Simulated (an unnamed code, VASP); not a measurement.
# MgSc2 (Sc-Mg-Sc stack, (111) layers): VASP beside the unnamed code, part 2 of 2

Aim: how closely do two programs agree when they are given the same cell, functional and k mesh? The cell is taken from a series of runs on this material, whose earlier steps may have relaxed, scaled, displaced or heated it; both programs get it as it stands.

VASP 6.6.1 and the unnamed code.

So far: Starting point; VASP: zone-centre phonons, PBEsol.

## Step 3: unnamed code: zone-centre phonons, PBEsol

Level of this step: the unnamed code beside VASP: Kohn-Sham DFT, plane waves, PBEsol (unnamed code).

The unnamed code runs on its PAW soft_1 files.

The same cell, functional, mesh and smearing now go to the unnamed code, which takes its cutoff from its data sets.

input.yaml

```yaml
crystal:
  lattice:
    - [3.1356989826, 0.0, 0.0]
    - [-1.5678494913, 2.7155949775, 0.0]
    - [0.0, 0.0, 34.2645367144]
  atoms:
    - { symbol: Sc, position: [0.0, 0.0, 0.1602517037] }
    - { symbol: Mg, position: [0.3333333333, 0.6666666667, 0.2368669119] }
    - { symbol: Sc, position: [0.6666666667, 0.3333333333, 0.3134821201] }
  periodic: [true, true, false]
kpoints:
  mp_grid: { grid: [6, 6, 1] }
hamiltonian:
  xc: pbesol
  pseudopotentials: { kind: paw, paw: { folder: soft_1 }, xc_functional: pbe }
scf:
  occupations: { method: methfessel_paxton, width: 0.2 }
output:
  eigenvalues: true
phonons:
  method: dfpt
  qmesh: [2, 2, 1]
  temperatures: { t_max: 1000, t_step: 50 }
  qpath:
    path:
      - [0.0, 0.0, 0.0]
      - [0.5, 0.0, 0.0]
      - [0.33333333, 0.33333333, 0.0]
      - [0.0, 0.0, 0.0]
    npoints: 10
```

Command:

```console
dft run input.yaml --threads 4 --pin off --max-ram 12288MiB --backend cpu --events-out ev --progress --plain --runs-dir out
```

Numbers of over 12 decimals in the logs are rounded to 6 here.

Log:

```text
Warning: crystal.symmetry: narrowed to the stabiliser of the run's FFT grids — unitary ops 12 → 6. A phonons.method: dfpt run fills in the rows of the dynamical matrix that it does not solve by its symmetry operations, which is exact only for operations that map its FFT grids onto themselves: filled in by any other, the frequencies could depend on the order in which like atoms are typed, or, by more than the grids' own error, on where the crystal sits among the grids' points. Excluded: 6 operations. The run can therefore solve more perturbations, solve them on more k-points, or both, and cost more. [rest of the remark cut]
Engine: dft, aarch64-unknown-linux-gnu
Pseudopotentials: kind: paw
Pseudopotential: Sc, paw, valence charge 11, recommended cutoff 420 eV (normal), soft_1/Sc.paw
Pseudopotential: Mg, paw, valence charge 10, recommended cutoff 420 eV (normal), soft_1/Mg.paw
Functional definition: PBEsol
  exchange = pbesol_x
  correlation = pbesol_c
Crystal: 3 atoms, lattice volume = 291.772 Å³
Basis set: ecut = 420 eV, 5623 PW (Γ), exchange–correlation on 48×48×480 points (8 copies of the dense FFT grid, shifted against one another)
Bands: 20, of which v1, the nominal top of the filled ones, is band 16 counted from 1 (15 counted from 0)
Symmetry: 12 space group operations
k-points: 7 of 36 (irreducible under 6 space group operations, time reversal used)
Non-local potential: Sc, projectors of the file, l = 0: 3, l = 1: 2, l = 2: 3, l = 3: 1
Non-local potential: Mg, projectors of the file, l = 0: 3, l = 1: 2, l = 2: 1
PAW form: soft (Blöchl's): semilocal exchange-correlation on the pseudo side does not see the compensation charge
PAW frozen core: Sc, regenerated for the run's functional, and the local potential with it (the file was generated under x = pbe(κ = 0.804, μ = 0.219515), c = pbe(β = 0.066725))
PAW frozen core: Mg, regenerated for the run's functional, and the local potential with it (the file was generated under x = pbe(κ = 0.804, μ = 0.219515), c = pbe(β = 0.066725))
PAW one-centre angular grid: Sc, 590 points (default); XC on 64 Gauss nodes
PAW one-centre angular grid: Mg, 110 points (default); XC on 64 Gauss nodes
Initial density: superposition of atomic densities (neutral atoms: chi_scale 0, normalization atom)
Initial wavefunctions: pseudopotential atomic-orbital guess
Functional: x = pbesol(κ = 0.804, μ = 0.123457), c = pbesol(β = 0.046)
SCF iter   1: F=—  HF=-6134.312751 eV  |F-HF|=—  |Δ(HF+E_count)|=         —  Δρ=1.73e-2  dr2=4.55e0  ethr=3.10e-3  ⟨swp⟩=12.0  Hψ=2075  notcnv=0
automatic band count: the SCF goes on with 24 bands, as 20 were too few: they end inside the smearing window of the response
preconditioner: auto → LDOS  [metal: Δε(μ)=0.124 eV  Ē_g=3.477 eV  σ=0.200 eV  W_gap=0.49  n_scr=20 (ndim 8)  ℏωp=6.1 eV  f_vac=0.686  D(μ)=3.30/eV (n_scr^D=14)  β→1.0]
SCF iter   2: F=—  HF=-6133.355764 eV  |F-HF|=—  |Δ(HF+E_count)|=   9.57e-1  S|Δr|=    0.00e0  Δρ=1.08e-2  dr2=8.15e-1  ethr=3.10e-3  ⟨swp⟩=4.0  Hψ=416  notcnv=0  defer=6
SCF iter   3: F=—  HF=-6133.279963 eV  |F-HF|=—  |Δ(HF+E_count)|=   7.58e-2  S|Δr|=    0.00e0  Δρ=2.50e-3  dr2=1.27e-1  ethr=2.55e-3  ⟨swp⟩=2.7  Hψ=270  notcnv=0  defer=6
SCF iter   4: F=—  HF=-6133.268543 eV  |F-HF|=—  |Δ(HF+E_count)|=   1.14e-2  S|Δr|=    0.00e0  Δρ=8.97e-4  dr2=1.88e-2  ethr=3.98e-4  ⟨swp⟩=2.4  Hψ=256  notcnv=0  defer=5
SCF iter   5: F=—  HF=-6133.266285 eV  |F-HF|=—  |Δ(HF+E_count)|=   2.26e-3  S|Δr|=    0.00e0  Δρ=3.07e-4  dr2=3.37e-4  ethr=5.87e-5  ⟨swp⟩=2.4  Hψ=222  notcnv=0  defer=5
SCF iter   6: F=—  HF=-6133.266178 eV  |F-HF|=—  |Δ(HF+E_count)|=   1.07e-4  S|Δr|=    0.00e0  Δρ=1.24e-4  dr2=3.23e-4  ethr=1.05e-6  ⟨swp⟩=3.4  Hψ=304  notcnv=0  defer=5
SCF iter   7: F=—  HF=-6133.266159 eV  |F-HF|=—  |Δ(HF+E_count)|=   1.86e-5  S|Δr|=    0.00e0  Δρ=3.19e-5  dr2=4.89e-6  ethr=1.01e-6  ⟨swp⟩=2.0  Hψ=179  notcnv=0  defer=5
SCF iter   8: F=—  HF=-6133.266163 eV  |F-HF|=—  |Δ(HF+E_count)|=   3.85e-6  S|Δr|=    0.00e0  Δρ=2.04e-5  dr2=1.03e-6  ethr=1.53e-8  ⟨swp⟩=3.0  Hψ=322  notcnv=0  defer=5
SCF iter   9: F=—  HF=-6133.266132 eV  |F-HF|=—  |Δ(HF+E_count)|=   3.05e-5  S|Δr|=    0.00e0  Δρ=5.68e-6  dr2=6.07e-7  ethr=3.23e-9  ⟨swp⟩=3.3  Hψ=350  notcnv=0  defer=5
SCF iter  10: F=—  HF=-6133.266132 eV  |F-HF|=—  |Δ(HF+E_count)|=   5.53e-9  S|Δr|=    0.00e0  Δρ=8.42e-7  dr2=2.86e-9  ethr=1.90e-9  ⟨swp⟩=2.1  Hψ=227  notcnv=0  defer=5
SCF iter  11: F=—  HF=-6133.266132 eV  |F-HF|=—  |Δ(HF+E_count)|=   1.41e-9  S|Δr|=    0.00e0  Δρ=4.11e-7  dr2=4.47e-10  ethr=8.93e-12  ⟨swp⟩=3.4  Hψ=339  notcnv=0  defer=5
SCF iter  12: F=—  HF=-6133.266132 eV  |F-HF|=—  |Δ(HF+E_count)|=   1.83e-9  S|Δr|=    0.00e0  Δρ=1.22e-7  dr2=3.14e-11  ethr=1.40e-12  ⟨swp⟩=2.7  Hψ=293  notcnv=0  defer=5
SCF iter  13: F=-6133.266132 eV  HF=-6133.266132 eV  |F-HF|=5.00e-11  |Δ(HF+E_count)|=  6.00e-11  S|Δr|=    0.00e0  Δρ=3.38e-8  dr2=2.61e-12  ethr=1.00e-12  ⟨swp⟩=15.9  Hψ=1095  notcnv=0
SCF 1 converged in 13 iterations: F = -6133.266132 eV  dr2 = 2.61e-12
  greatest PAW one-centre occupation: 1.000 electrons in one spin orbital (limit 2), on the Mg atom at site 1 (counted from 0), in its partial waves of l = 0
NSCF: frozen V_eff on 7 k-points
WARN: eigensolver did not converge (k=0): 1 band(s) unlocked after 2 eigensolves, warm-restarted (20 sweeps on the last) at ethr=1.52e-12 eV (storage-precision floor; scheduled 1.00e-12 eV) (lowest unlocked band 23, counted from 0; max residual 5.18e-5 eV among the unlocked bands, 5.18e-5 eV over every band; other slots of this pass that fall short are told together in one closing line; warning suppressed until the next SCF loop or pass starts)
WARN: eigensolver did not converge in 3 slots of this pass, the one above among them; of largest residual over every band (k=0): 1 band(s) unlocked (lowest unlocked band 23, counted from 0; max residual 5.18e-5 eV among the unlocked bands, 5.18e-5 eV over every band); of lowest unlocked band (k=0): band 23
NSCF: frozen V_eff on 13 k-points
DFPT response loops at q = (0, 0, 0) (fractional): preconditioner auto → none (partly filled bands, converged f_vac=0.696); β = 0.50; Broyden in place of MSR1
NSCF: frozen V_eff on 26 k-points
DFPT response loops at q = (0, -0.5, 0) (fractional): mixed as the last ones told, above
SCF converged after 13 iterations
Stability not checked: this state was not tested for a lower state beside it, because cold or Methfessel-Paxton smearing, or corrected tetrahedra, fill the levels in a way that the test cannot read (fill_not_monotonic; see scf.lower_state_search)
Free energy (F): -6133.266132 eV
Harris-Foulkes:  -6133.266132 eV  (|F-HF|=5.00e-11)
Internal energy: -6133.296792 eV  (E = F + TS)
E sigma→0 (E₀):  -6133.273797 eV
Entropy (-TS):   0.030659 eV (10.220 meV/atom)
Fermi energy:    -3.685728 eV
Step filling:    the computed levels leave a gap of 0.1224 eV = 0.6 smearing widths at the electron count; against every level under it full and every level over it empty, smearing changes F+E_penalty+E_count by +11.521 meV and its σ→0 estimate by +3.856 meV
--- Per-component energies (eV) ---
  E_band       = -1072.192997
  E_kinetic    = 481.744686
  E_local      = -68751.784741  (includes V_loc(G=0)·N_el)
  E_nonlocal   = 485.825699
  E_hartree    = 33670.483056
  E_xc         = -193.419257
  E_vxc        = -240.204503  (∫ρ·V_xc dr)
  E_paw        = -2224.587199  (= ΣΔE_a)
  E_vpaw       = -388.740266  (= ΣTr[D̂ρ^β])
  E_aug_tail   = -0.000065  (compensation charges beyond the density's cutoff)
  E_ewald      = 30398.124115
  E_core_change = 0.316913  (= ΣΔE_core)
  E_smearing   = 0.030659  (= −TS)
  E_closure    = -0.000000  (closes the sum)
  Σ components = -6133.266132   (vs F -6133.266132, Δ=0.00e0)
--- Band table (eV; the first three rows and the last of 7) ---
  k-point 0: bands = [... 12 lower, -9.5270, -7.8719, -6.5385, -4.2017, -3.6813, -3.5963, -2.2700, -2.2700, ... 4 higher]
  k-point 1: bands = [... 12 lower, -8.9509, -7.1987, -5.9524, -4.1397, -3.4447, -3.2748, -2.7575, -2.7372, ... 4 higher]
  k-point 2: bands = [... 12 lower, -7.3629, -5.6444, -4.8567, -4.1784, -3.5445, -3.4233, -2.9146, -2.4839, ... 4 higher]
  k-point 6: bands = [... 12 lower, -4.2303, -4.1190, -4.1190, -3.8037, -3.3511, -3.3511, -3.2778, -3.1588, ... 4 higher]
--- Phonons (Γ-DFPT): 6 representative perturbations + reference (Σ response iterations 29) ---
  ASR residual: 5.267e-5 → 0.000e0 eV/Å²; symmetrization residual: 1.333e-5 eV/Å²
  The last average, over the group as it would stand without the narrowing to the FFT grids, took up to 4.348e-6 eV/Å² of the zone centre's force constants
  ASR residual per site (eV/Å²): 1.80e-5 5.27e-5 1.20e-5
  Γ frequencies (cm⁻¹): 0.00 0.00 0.00 61.81 61.81 116.81 121.08 121.08 247.58
--- Phonons (arbitrary-q DFPT): 2 irreducible q on the 2×2×1 mesh ---
  q = [0.0000, 0.0000, 0.0000] (star 1, of the zone-centre solve; hermiticity 6.18e-6, symmetrization 3.14e-12, taken by the last average 1.01e-6): -0.00 -0.00 0.00 61.81 61.81 116.81 121.08 121.08 247.58
  q = [0.0000, -0.5000, 0.0000] (star 3, 9 solved perturbations on 13 of 36 k-point pairs; hermiticity 1.76e-6, symmetrization 2.10e-9, taken by the last average 5.38e-7): 75.81 123.21 126.78 155.10 191.44 211.25 238.11 238.34 272.58
  sum rule: each row above includes the acoustic sum rule's correction from the zone centre's row sums; it moved no ω² by more than (0.77 cm⁻¹)²
  mesh force constants: q→R imaginary residual 1.43e-17; ASR residual 5.267e-5 → 0.000e0 eV/Å²; symmetrization residual 3.553e-15 eV/Å²
  interpolated dispersion: 31 rows × 9 modes
  density of states and harmonic sums: on the 24×24×1 q-mesh, interpolated from the force constants of a 2×2×1 supercell (no non-analytic term)
  largest difference from the sums on the solved wave vectors: F 1.27e-1 eV, S 1.91e-4 and C_V 6.42e-5 eV/K
  zero-point energy: 0.091474 eV/cell   skipped modes (ω ≤ 0): 3   left out of the sums: 5.79e-4 of the cell's modes: C_V's classical limit lies that fraction below 3 k_B per atom; for a crystal, a wire or a layer, F and S can be off by more, and a phonons.interpolated_qmesh denser along its periods is the remedy for the sampling
```

Wall time 57 s (4 threads of Arm Neoverse V1, shared host); peak memory 1 GiB.

## Step 4: Differences

Known differences besides the potentials themselves: the unnamed code cuts the interaction across the vacuum, VASP repeats the sheet without a dipole correction; VASP's run holds the zone centre alone; the data sets hold 32 valence electrons in the unnamed code (on its PAW soft_1 files) and 24 in VASP; the cutoff is 420 eV in the unnamed code and 600 eV in VASP; the unnamed code makes its cores anew for this functional, VASP keeps those of its PBE data sets. Total energies have different zeros and are not compared.

Compared:

```
                  quantity  unnamed  VASP  difference
optical mode 1 to 2 (cm⁻¹)    61.8   62.3     -0.71 %
     optical mode 3 (cm⁻¹)   116.8  117.2     -0.33 %
optical mode 4 to 5 (cm⁻¹)   121.1  121.3     -0.17 %
     optical mode 6 (cm⁻¹)   247.6  248.0     -0.16 %
```

Modes are paired by rising frequency, not by their patterns, so a pair may set unlike modes beside each other; they are those without the splitting of longitudinal modes. Where the cell holds vacuum, a pressure given here is an average over it and none of the material.

## Step 5: Results

| Property | Result |
| --- | --- |
| r.m.s. difference of the optical zone-centre modes, each program's sorted by frequency (zone-centre phonons, PBEsol) | 0.36 cm⁻¹ |
| difference in optical mode 1 to 2 (zone-centre phonons, PBEsol) | -0.7 % |

In words: The r.m.s. difference of the optical zone-centre modes, each program's sorted by frequency is 0.36 cm⁻¹ (zone-centre phonons, PBEsol). The data sets hold unlike numbers of valence electrons (32 in the unnamed code and 24 in VASP), so part of the differences may come from the potentials. Among the rows given in per cent, the largest difference of the zone-centre phonons, PBEsol pair is in optical mode 1 to 2, -0.7 %. Such differences can come from data sets, numerical settings and the points named under the comparisons, not from the functional's error against experiment.

[Lines on the potential files, build, host, timing and source positions are cut from VASP's logs without a mark.]

[Logs are printed without paths, hosts, clocks, repeated set-up lines and the standing remarks that a program may print on its own settings, such as how far it seeks lower states.]

[Hosts, paths, dates, database ids (printed as entryN), source tags and the programs' standing remarks are cut or masked in the printed files.]

[VASP runs that did not converge can be left out without a line of their own.]
